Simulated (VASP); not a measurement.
Set up this calculation in VASP 6.6.1, as the native input.

| Quantity | Value |
| --- | --- |
| Task | relaxation of cell and atoms |
| Functional | PBE |
| Potentials or basis | VASP PAW PBE potentials, release 64 (Rb_sv, Sb, P) |
| Cutoff | 600 eV |
| k mesh | 4 × 4 × 4 |
| Occupations | gaussian, width 0.1 eV |
| Spin | no spin polarisation |
| Dipole correction | no |
| Further INCAR settings | ALGO = Normal; EDIFF = 1e-06; IBRION = 2; EDIFFG = -0.04; NSW = 90; ISIF = 3 |

The structure of RbSb2P2 lies in POSCAR:

```
RbSb2P2
1.0
    4.2805720000      0.0000000000      0.0000000000
    0.0000000000      4.2805720000      0.0000000000
    0.0000000000      0.0000000000      4.5619368800
Rb Sb P
1 2 2
Direct
    0.0000000000      0.0000000000      0.5000000000
    0.5000000000      0.0000000000      0.0000000000
    0.0000000000      0.5000000000      0.0000000000
    0.5000000000      0.5000000000      0.2588743500
    0.5000000000      0.5000000000      0.7411256500
```

The cell was built by a generator and needn't be a form met in nature.

The input as run:

INCAR

```
PREC = Accurate
ENCUT = 600
EDIFF = 1E-6
ISMEAR = 0
SIGMA = 0.1
LREAL = F
LASPH = T
NELM = 80
ALGO = Normal
ISIF = 3
LWAVE = F
LCHARG = F
GGA = PE
IBRION = 2
NSW = 90
EDIFFG = -0.04
```

KPOINTS

```
regular mesh
0
Gamma
  4 4 4
```

Potentials or basis: VASP PAW PBE potentials, release 64 (Rb_sv, Sb, P).

The run is started by

```sh
$ cat potpaw_PBE.64/Rb_sv/POTCAR potpaw_PBE.64/Sb/POTCAR potpaw_PBE.64/P/POTCAR > POTCAR
$ mpirun -np 1 vasp_std > vasp.out
```

Results of the run:

```
Relaxed volume                         : 26.71 Å³/atom
Relaxed cell                           : a = 4.955 Å, b = 4.955 Å, c = 5.440 Å, α = 90.00°, β = 90.00°, γ = 90.00°
Space group after relaxing (to 0.05 Å) : P4/mmm (No. 123)
Energy gained by relaxing              : 1271.6 meV/atom
Ionic steps                            : 10
Pressure after relaxing                : -0.1 GPa
Largest force after relaxing           : 0.006 eV/Å
Band gap on the k mesh                 : none (metal or under the smearing width)
```

Caveat: the k mesh is coarse (spacing up to 0.37 Å⁻¹), so the values aren't converged; the volume moved by over 15 % at a fixed basis, so the end points are rough.

It took 2.7 min on 1 thread of Intel(R) Xeon(R) Platinum 8488C (Sapphire Rapids) (shared host), peak memory 0.22 GiB.
